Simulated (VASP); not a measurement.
Computed with PBE GGA, VASP's PBE PAW potentials (set 64) (plane waves; VASP).

Input for VASP

### KPOINTS
```
Automatic mesh
0
G
10 10 10
0 0 0
```

INCAR:
```
! general
SYSTEM   =  TiB
PREC     =  Accurate
ENCUT    =  520
LREAL    =  F
LASPH    =  T

! electronic loop
EDIFF    =  1E-6
NELM     =  100
ALGO     =  Normal
LMAXMIX  =  4

! smearing
ISMEAR   =  1
SIGMA    =  0.1

! functional
GGA      =  PE

! ions
IBRION   =  2
NSW      =  60
ISIF     =  3
EDIFFG   =  -0.01

! output
LWAVE    =  F
LCHARG   =  F
```

File POSCAR:
```
TiB
1
    3.1720000000     0.0000000000     0.0000000000
    0.0000000000     3.1720000000     0.0000000000
    0.0000000000     0.0000000000     3.1720000000
Ti B
1 1
Direct
  0.0000000000   0.0000000000   0.0000000000
  0.5000000000   0.5000000000   0.5000000000
```

POTCAR, in this order: Ti_sv B (PBE.64 set). Program: vasp_std.

Energy and stress use the plane-wave basis of the starting cell.

Task: Estimate the energy per atom (σ→0), volume per atom, band gap (on the k-mesh).

Result: 
```yaml
energy per atom (σ→0): -7275 meV/atom
band gap (on the k-mesh): none (metal, semimetal or under 0.01 eV)
volume_per_atom: 10.84 Å^3/atom
```

File OSZICAR:
```
...
DAV:   4    -0.144865782856E+02   -0.28075E-01   -0.32694E-01  1428   0.556E+00    0.817E-01
DAV:   5    -0.145359166638E+02   -0.49338E-01   -0.76843E-02  1872   0.183E+00    0.555E-01
DAV:   6    -0.145485453107E+02   -0.12629E-01   -0.21447E-02  1725   0.103E+00    0.223E-01
DAV:   7    -0.145499629152E+02   -0.14176E-02   -0.29250E-03  1580   0.469E-01    0.378E-02
DAV:   8    -0.145500070922E+02   -0.44177E-04   -0.22137E-04  1658   0.105E-01    0.203E-02
DAV:   9    -0.145500273510E+02   -0.20259E-04   -0.50137E-05  1551   0.639E-02    0.807E-03
DAV:  10    -0.145500273958E+02   -0.44813E-07   -0.98322E-06  1419   0.261E-02
   3 F= -.14550027E+02 E0= -.14549509E+02  d E =-.140230E+01
```

The structure was generated: TiB was put into the CsCl type type (Pm-3m), which need not be its known phase. This run relaxes it. Symmetry was kept, so distortions that lower it aren't found. The electron count is odd and the run is not spin-polarised, which forces a metal.
